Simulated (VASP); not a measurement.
A convergence study with VASP on BP (space group no. 216 when undisturbed): a few settings are varied, all else stays as given below, so the limit is that of these other settings. One atom is moved off its site, so that forces are finite.

```
CELL_PARAMETERS angstrom
      0.00000     2.28135     2.28135
      2.28135     0.00000     2.28135
      2.28135     2.28135     0.00000
ATOMIC_POSITIONS crystal
  B  0.00633 0.00633 0.00633
  P  0.25000 0.25000 0.25000
```

Computed with PBE GGA, VASP's PBE PAW potentials (set 64) (plane waves; VASP). The last row used: 400 eV cut-off, 9×9×9 Γ-centred mesh, Fermi-Dirac smearing of 0.050 eV, potentials B P.

```tsv
setting	pressure (GPa)	irreducible k-points
NBANDS = 4	-1.46	85
NBANDS = 5	-1.46	85
NBANDS = 6	-1.46	85
NBANDS = 7	-1.46	85
NBANDS = 8	-1.46	85
NBANDS = 10	-1.46	85
NBANDS = 14	-1.46	85
NBANDS = 20	-1.44	85
NBANDS = 36	-1.46	85
```

VASP warned of too few bands at NBANDS = 4, since the highest band is then occupied. BP has a gap and its eight valence electrons fill just four bands, so the ground state needs no empty ones, and the pressure is the same. The slightly different value at NBANDS = 20 is numerical scatter, not a trend with the number of bands.

Left out are rungs that failed or repeat a setting and relaxations that didn't move; long series are thinned to 24 rows.

The structure is a typed BP crystal (space group no. 216). The cell was not relaxed at this level, it is distorted from the ideal structure.
